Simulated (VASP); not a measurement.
Wanted: the native input for a VASP 6.6.1 run.

- Task: single point
- Functional: PBE
- Potentials or basis: VASP PAW PBE potentials, release 64 (Sr_sv, Cd, S)
- Cutoff: 520 eV
- k mesh: 3 × 2 × 2
- Occupations: methfessel-paxton, width 0.15 eV
- Spin: no spin polarisation
- Dipole correction: no
- Further INCAR settings: ALGO = Fast; EDIFF = 1e-07; NBANDS = 48

The structure of Sr4CdS4 (a cell with a defect) lies in POSCAR:

```
Sr4CdS4
1.0
    4.4831720000      0.0113220000     -0.0000510000
    2.2200620000     -8.5180500000     -0.0249570000
    0.0000880000     -0.0223840000     -7.6384730000
Sr Cd S
4 1 4
Direct
    0.1863704983      0.4304600170      0.2281155546
    0.7785432687      0.5934572491      0.8378371412
    0.5793766308      0.0461671149      0.9437950830
    0.5308514485      0.9248272322      0.3278991774
    0.0646340514      0.8113448488      0.6200320365
    0.3012997843      0.7692873116      1.0535887906
    0.8981198391      0.1751395820      0.2222032123
    0.3941554049      0.3788643073     -0.1218944439
    0.6907999533      0.5989731503      0.4597924476
```

The cell was built by a generator and needn't be a form met in nature.

One way to write it, as run:

INCAR

```
SYSTEM = Sr4CdS4
PREC = Accurate
ENCUT = 520
EDIFF = 1E-7
ISMEAR = 1
SIGMA = 0.15
LREAL = .False.
LASPH = .True.
NELM = 100
ALGO = Fast
ISIF = 2
LWAVE = .False.
LCHARG = .False.
GGA = PE
NBANDS = 48
```

KPOINTS

```
regular mesh
0
Gamma
  3 2 2
  0 0 0
```

Potentials or basis: VASP PAW PBE potentials, release 64 (Sr_sv, Cd, S).

The run is started by

```console
$ cat potpaw_PBE.64/Sr_sv/POTCAR potpaw_PBE.64/Cd/POTCAR potpaw_PBE.64/S/POTCAR > POTCAR
$ mpirun -np 1 vasp_std > vasp.out
```

Results of the run:

```
Pressure               : 0.1 GPa
Largest force          : 1.351 eV/Å
Band gap on the k mesh : 1.51 eV, indirect (least direct gap 1.64 eV)
```

Caveat: the k mesh is coarse (spacing up to 0.48 Å⁻¹), so the values aren't converged.

Wall time 5.9 min on 1 thread of Intel(R) Xeon(R) Platinum 8259CL CPU @ 2.50GHz (Skylake/Cascade Lake), on a shared host, peak memory 0.43 GiB.
